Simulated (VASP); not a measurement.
Calculation: PBEsol GGA, VASP's PBE PAW potentials (set 64) (plane waves; VASP).

The input files of a VASP run:

### INCAR
```
SYSTEM = Tm
PREC = Accurate
ENCUT = 400
EDIFF = 1E-7
NELM = 100
ALGO = Normal
LREAL = .FALSE.
LASPH = .TRUE.
ISMEAR = 0
SIGMA = 0.05
GGA = PS
LMAXMIX = 6
LWAVE = .FALSE.
LCHARG = .FALSE.
LORBIT = 11
ICHARG = 11
```

File KPOINTS:
```
k-points along high-symmetry lines
10
Line-mode
Reciprocal
  0.000000   0.000000   0.000000 ! GAMMA
 -0.000000   0.500000   0.000000 ! M

 -0.000000   0.500000   0.000000 ! M
 -0.333333   0.666667   0.000000 ! K

 -0.333333   0.666667   0.000000 ! K
  0.000000   0.000000   0.000000 ! GAMMA

  0.000000   0.000000   0.000000 ! GAMMA
  0.000000   0.000000   0.500000 ! A

  0.000000   0.000000   0.500000 ! A
 -0.000000   0.500000   0.500000 ! L

 -0.000000   0.500000   0.500000 ! L
 -0.333333   0.666667   0.500000 ! H

 -0.333333   0.666667   0.500000 ! H
  0.000000   0.000000   0.500000 ! A

 -0.000000   0.500000   0.500000 ! L
 -0.000000   0.500000   0.000000 ! M

 -0.333333   0.666667   0.500000 ! H
 -0.333333   0.666667   0.000000 ! K
```

File POSCAR:
```
Tm
1
    1.7509026644    -3.0326524422     0.0000000000
    1.7509026644     3.0326524422     0.0000000000
    0.0000000000     0.0000000000     5.3989870461
Tm
2
Direct
  0.3333330000   0.6666670000   0.2500000000
  0.6666670000   0.3333330000   0.7500000000
```

POTCAR, in this order: Tm_3 (PBE.64 set). Program: vasp_std. Read from the step before: CHGCAR.

The resulting files:

**OSZICAR**
```
       N       E                     dE             d eps       ncg     rms          rms(c)
DAV:   1     0.532828769764E+02    0.53283E+02   -0.76236E+03  2348   0.110E+03
DAV:   2    -0.596967543173E+01   -0.59253E+02   -0.58090E+02  2483   0.348E+02
DAV:   3    -0.999676037446E+01   -0.40271E+01   -0.36957E+01  3864   0.550E+01
DAV:   4    -0.101080380726E+02   -0.11128E+00   -0.10623E+00  3628   0.738E+00
DAV:   5    -0.101097291203E+02   -0.16910E-02   -0.16851E-02  3266   0.790E-01
DAV:   6    -0.101097702907E+02   -0.41170E-04   -0.41163E-04  3664   0.125E-01
DAV:   7    -0.101097712280E+02   -0.93725E-06   -0.93753E-06  3341   0.133E-02
DAV:   8    -0.101097712396E+02   -0.11649E-07   -0.11814E-07  2649   0.175E-03
   1 F= -.10109771E+02 E0= -.10107407E+02  d E =-.472773E-02
```

### OUTCAR
```
 val. band max:        3.0925220741   @ k =   0.0000   0.3333   0.0000

 cond. band min:       3.0964349212   @ k =  -0.2593   0.5185   0.5000



 k-point     1 :       0.0000    0.0000    0.0000
  band No.  band energies     occupation
      1     -22.5901      2.00000
      2     -22.0188      2.00000
      3     -22.0187      2.00000
      4     -21.8999      2.00000
      5     -21.8999      2.00000
      6     -21.8421      2.00000
      7      -2.8089      2.00000
      8       0.6165      2.00000
      9       4.2090      0.00000
     10       5.0240      0.00000
     11       5.0240      0.00000
     12       5.5987      0.00000
     13       5.8267      0.00000

 k-point     2 :       0.0000    0.0556    0.0000
  band No.  band energies     occupation
      1     -22.5834      2.00000
      2     -22.0316      2.00000
      3     -22.0234      2.00000
      4     -21.9137      2.00000
      5     -21.9013      2.00000
      6     -21.8456      2.00000
      7      -2.7312      2.00000
      8       0.6929      2.00000
      9       4.1234      0.00000
     10       4.8004      0.00000
     11       5.0976      0.00000
     12       5.7233      0.00000
     13       5.7821      0.00000

 k-point     3 :       0.0000    0.1111    0.0000
  band No.  band energies     occupation
      1     -22.5638      2.00000
      2     -22.0687      2.00000
      3     -22.0364      2.00000
      4     -21.9530      2.00000
      5     -21.9058      2.00000
      6     -21.8559      2.00000
      7      -2.5025      2.00000
      8       0.9129      2.00000
      9       3.8859      0.00000
     10       4.3826      0.00000
     11       5.3167      0.00000
     12       5.4580      0.00000
     13       5.9400      0.00000

 k-point     4 :       0.0000    0.1667    0.0000
  band No.  band energies     occupation
      1     -22.5324      2.00000
      2     -22.1256      2.00000
      3     -22.0558      2.00000
      4     -22.0120      2.00000
...
```

The 4f electrons are frozen in the core of the lanthanide potential, so 4f levels and their magnetism are missing. Tm is a metal: the "val. band max" and "cond. band min" above are only the sampled levels nearest the Fermi level on this path, and their small separation is no band gap. The density is held fixed in this step, so its total energy and stress have no physical meaning.

The compound is Tm in the hcp structure. It was relaxed first.
